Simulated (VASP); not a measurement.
The input files of a VASP run:

KPOINTS:
```
Automatic mesh
0
Gamma
8 8 8
0 0 0
```

INCAR:
```
SYSTEM=CaTe
PREC=Accurate; ENCUT=520; LREAL=.False.
LASPH=.True.
EDIFF=1E-7; NELM=100; ALGO=Normal
LMAXMIX=4
ISMEAR=-5
GGA=PE
ISIF=2
LWAVE=.False.; LCHARG=.True.; LORBIT=11
NEDOS=601
```

### POSCAR
```
CaTe
1
    0.0000000000     3.1995258045     3.1995258045
    3.1995258045     0.0000000000     3.1995258045
    3.1995258045     3.1995258045    -0.0000000000
Ca Te
1 1
Direct
  0.0000000000   0.0000000000   0.0000000000
  0.5000000000   0.5000000000   0.5000000000
```

POTCAR, in this order: Ca_sv Te (PBE.64 set). Program: vasp_std.

**Question.** Write an equivalent input for the unnamed code.

**Answer.** One equivalent input (not run):
Unnamed-code input:
```yaml
crystal:
  lattice:
    - [0.0000000, 3.1995258, 3.1995258]
    - [3.1995258, 0.0000000, 3.1995258]
    - [3.1995258, 3.1995258, 0.0000000]
  atoms:
    - { symbol: Ca, position: [0.0000000, 0.0000000, 0.0000000] }
    - { symbol: Te, position: [0.5000000, 0.5000000, 0.5000000] }
kpoints:
  mp_grid: { grid: [8, 8, 8] }
hamiltonian:
  xc: pbe
  pseudopotentials: { kind: paw }
scf:
  occupations: { method: tetrahedron }
  max_iter: 100
output: { forces: true, stress: true, eigenvalues: true }
```
What does not carry over: each code has its own PAW files, so the cut-off isn't converted (ENCUT is set for VASP's; basis.ecutwfc is left out, and the unnamed code then takes the one that its files recommend); the unnamed code stops its SCF on the density residual and VASP on the energy change (EDIFF).

The compound is CaTe in the rock salt structure. It was relaxed first.
